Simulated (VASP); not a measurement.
OSZICAR of a VASP run on TlBr (CsCl type):

File OSZICAR:
```
       N       E                     dE             d eps       ncg     rms          rms(c)
DAV:   1     0.104038304243E+03    0.10404E+03   -0.10071E+04   568   0.125E+03
DAV:   2     0.219006752114E+01   -0.10185E+03   -0.99030E+02   692   0.253E+02
DAV:   3    -0.152648436682E+01   -0.37166E+01   -0.37082E+01   602   0.437E+01
DAV:   4    -0.154751559197E+01   -0.21031E-01   -0.21030E-01   668   0.398E+00
DAV:   5    -0.154771682897E+01   -0.20124E-03   -0.20124E-03   626   0.376E-01    0.313E+00
DAV:   6    -0.134038579725E+01    0.20733E+00   -0.38154E-01   620   0.365E+00    0.186E+00
DAV:   7    -0.132238357778E+01    0.18002E-01   -0.12121E-01   584   0.182E+00    0.941E-01
DAV:   8    -0.132290614958E+01   -0.52257E-03   -0.14510E-02   590   0.922E-01    0.132E-01
DAV:   9    -0.132266490515E+01    0.24124E-03   -0.10270E-03   656   0.220E-01    0.548E-02
DAV:  10    -0.132274557332E+01   -0.80668E-04   -0.28133E-04   596   0.107E-01    0.163E-02
DAV:  11    -0.132274338348E+01    0.21898E-05   -0.38249E-05   584   0.476E-02    0.678E-03
DAV:  12    -0.132274377084E+01   -0.38735E-06   -0.27655E-06   626   0.118E-02    0.149E-03
DAV:  13    -0.132274380072E+01   -0.29885E-07   -0.17249E-07   618   0.345E-03
   1 F= -.13227438E+01 E0= -.13227438E+01  d E =-.643880E-12
```

Task: Which electronic solver shows in the log?

Result: It is blocked Davidson (ALGO = Normal, or the opening steps of other solvers). The INCAR had ALGO = Normal.

Task: Can the final energy be trusted as converged?

Result: The run converged. It stopped with EDIFF = 1E-7, NELM = 100 (rev-vdW-DF2, plane waves, VASP's PBE PAW potentials (set 64)).

The compound is TlBr in the CsCl type structure. This cell is one point of a volume scan, at 0.94 of the reference volume.
